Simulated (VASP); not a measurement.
OSZICAR of a VASP run on CdI2 (1T layered):

### OSZICAR
```
       N       E                     dE             d eps       ncg     rms          rms(c)
DAV:   1     0.166825012728E+03    0.16683E+03   -0.12303E+04   960   0.134E+03
DAV:   2     0.321075621888E+01   -0.16361E+03   -0.15994E+03  1153   0.302E+02
DAV:   3    -0.529823940667E+01   -0.85090E+01   -0.83429E+01  1134   0.675E+01
DAV:   4    -0.541082993840E+01   -0.11259E+00   -0.11257E+00  1296   0.712E+00
DAV:   5    -0.541248018225E+01   -0.16502E-02   -0.16502E-02  1185   0.813E-01    0.170E+01
DAV:   6    -0.517276113979E+01    0.23972E+00   -0.60654E-01  1143   0.115E+01    0.118E+01
DAV:   7    -0.515476577292E+01    0.17995E-01   -0.36831E-01  1050   0.460E+00    0.915E-01
DAV:   8    -0.514555126590E+01    0.92145E-02   -0.56420E-02  1000   0.332E+00    0.793E-01
DAV:   9    -0.514512582845E+01    0.42544E-03   -0.51211E-03  1121   0.524E-01    0.287E-01
DAV:  10    -0.514507917631E+01    0.46652E-04   -0.22592E-04  1223   0.147E-01    0.934E-02
DAV:  11    -0.514507415157E+01    0.50247E-05   -0.29324E-05  1163   0.441E-02    0.260E-02
DAV:  12    -0.514507459810E+01   -0.44653E-06   -0.25621E-06  1041   0.126E-02
   1 F= 0.74454062E+01 E0= 0.74454062E+01  d E =0.744541E+01
```

Q: Which electronic solver shows in the log?

A: It is blocked Davidson (ALGO = Normal, or the opening steps of other solvers). The INCAR had ALGO = Normal.

Q: Can the final energy be trusted as converged?

A: The calculation finished and met its thresholds. It stopped with EDIFF = 1E-6, NELM = 100, NSW = 40 and EDIFFG = -0.02 after 1 ionic step (LDA (Ceperley-Alder, Perdew-Zunger), plane waves, VASP's LDA PAW potentials (set 64)).

The compound is CdI2 in the 1T layered structure. This run relaxes it under an external pressure of 30 GPa (PSTRESS = 300), so F in the last line is the enthalpy E + PV, while the energy itself is the -5.145 eV of the last electronic step.
